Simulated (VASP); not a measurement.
Computed with PBE GGA, VASP's PBE PAW potentials (set 64) (plane waves; VASP 6.6.1).

VASP input:

File KPOINTS:
```
k-points along high-symmetry lines
15
Line-mode
Reciprocal
  0.000000   0.000000   0.000000 ! GAMMA
 -0.500000  -0.500000   0.000000 ! X

 -0.500000  -0.500000   0.000000 ! X
 -0.375000  -0.375000   0.250000 ! U

 -0.375000   0.000000   0.375000 ! K
  0.000000   0.000000   0.000000 ! GAMMA

  0.000000   0.000000   0.000000 ! GAMMA
 -0.000000  -0.000000   0.500000 ! L

 -0.000000  -0.000000   0.500000 ! L
 -0.500000  -0.250000   0.250000 ! W

 -0.500000  -0.250000   0.250000 ! W
 -0.500000  -0.500000   0.000000 ! X
```

INCAR:
```
! general
SYSTEM =HgTe
PREC   =Accurate
ENCUT  =400
LREAL  =.FALSE.
LASPH  =.TRUE.
ICHARG =11

! electronic loop
EDIFF  =1E-7
NELM   =100
ALGO   =Normal
LMAXMIX=6

! smearing
ISMEAR =0
SIGMA  =0.05

! functional
GGA    =PE

! output
LWAVE  =.FALSE.
LCHARG =.FALSE.
LORBIT =11
```

File POSCAR:
```
HgTe
1
    0.0000000000     3.3269037265     3.3269037265
    3.3269037265    -0.0000000000     3.3269037265
    3.3269037265     3.3269037265     0.0000000000
Hg Te
1 1
Direct
  1.0000000000   1.0000000000   1.0000000000
  0.2500000000   0.2500000000   0.2500000000
```

POTCAR, in this order: Hg Te (PBE.64 set). Program: vasp_std. Read from the step before: CHGCAR.

Output of the run:

**OSZICAR**
```
       N       E                     dE             d eps       ncg     rms          rms(c)
DAV:   1     0.908725940213E+02    0.90873E+02   -0.69942E+03  2380   0.950E+02
DAV:   2     0.709470065676E+00   -0.90163E+02   -0.86361E+02  2680   0.242E+02
DAV:   3    -0.276406376000E+01   -0.34735E+01   -0.34469E+01  2840   0.487E+01
DAV:   4    -0.279971428701E+01   -0.35651E-01   -0.35643E-01  3362   0.449E+00
DAV:   5    -0.279981409317E+01   -0.99806E-04   -0.99805E-04  2805   0.222E-01
DAV:   6    -0.279981629790E+01   -0.22047E-05   -0.22048E-05  3358   0.242E-02
DAV:   7    -0.279981631228E+01   -0.14385E-07   -0.14602E-07  2486   0.165E-03
   1 F= -.27998163E+01 E0= -.27981735E+01  d E =-.328566E-02
```

OUTCAR:
```
 val. band max:        2.2214821056   @ k =   0.0000   0.0000   0.0000

 cond. band min:       2.3149139036   @ k =   0.0000   0.0000   0.0357



 k-point     1 :       0.0000    0.0000    0.0000
  band No.  band energies     occupation
      1      -9.1839      2.00000
      2      -4.6631      2.00000
      3      -4.6631      2.00000
      4      -4.6631      2.00000
      5      -4.2323      2.00000
      6      -4.2323      2.00000
      7       1.2949      2.00000
      8       2.2215      1.48733
      9       2.2215      1.48733
     10       2.2215      1.48733
     11       6.5966      0.00000
     12       6.5966      0.00000
     13       6.5966      0.00000

 k-point     2 :      -0.0357   -0.0357    0.0000
  band No.  band energies     occupation
      1      -9.1767      2.00000
      2      -4.6619      2.00000
      3      -4.6602      2.00000
      4      -4.6602      2.00000
      5      -4.2334      2.00000
      6      -4.2317      2.00000
      7       1.1407      2.00000
      8       2.1865      1.89960
      9       2.1865      1.89960
     10       2.3745      0.00024
     11       6.5166      0.00000
     12       6.6439      0.00000
     13       6.6439      0.00000

 k-point     3 :      -0.0714   -0.0714    0.0000
  band No.  band energies     occupation
      1      -9.1553      2.00000
      2      -4.6579      2.00000
      3      -4.6516      2.00000
      4      -4.6516      2.00000
      5      -4.2364      2.00000
      6      -4.2298      2.00000
      7       0.8217      2.00000
      8       2.0869      1.99999
      9       2.0869      1.99999
     10       2.6880      0.00000
     11       6.3210      0.00000
     12       6.7805      0.00000
     13       6.7805      0.00000

 k-point     4 :      -0.1071   -0.1071    0.0000
  band No.  band energies     occupation
      1      -9.1205      2.00000
      2      -4.6507      2.00000
      3      -4.6375      2.00000
      4      -4.6375      2.00000
...
```

The band edges printed in OUTCAR don't enclose a gap: bands 8 to 10 are degenerate at Γ, where the valence and conduction bands touch, so the gap is zero. The density is held fixed in this step, so its total energy and stress have no physical meaning. Unless said otherwise, spin-orbit coupling is left out, though it shifts the bands of the heavy elements here.

The compound is HgTe in the zinc blende structure. It was relaxed first, which changed the volume by +9 %.
